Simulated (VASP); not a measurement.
Consider the following.

```
Na2PdC2
1.0
    4.51296     0.00000     0.00000
   -2.25648     3.90834     0.00000
    0.00000     0.00000     5.26731
Na Pd C
2 1 2
Direct
  0.33333   0.66667   0.72013
  0.66667   0.33333   0.27987
  0.00000   0.00000   0.00000
  0.00000   0.00000   0.62040
  0.00000   0.00000   0.37960
```

Computed with PBE GGA, VASP's PBE PAW potentials (set 64) (plane waves; VASP). Numerical set-up: 500 eV cut-off, 5×5×4 Γ-centred mesh, Gaussian smearing of 0.050 eV, potentials Na_pv Pd C.

Problem. Estimate the energy per atom (σ→0).

Solution. 
```json
{
  "energy per atom (σ→0)": "-5.234 eV/atom"
}
```

Only differences to runs with the same potentials and settings are physical.

The structure comes from a computed database's Na2PdC2 entry (P-3m1); how it stands against other phases isn't given here. It was relaxed first.
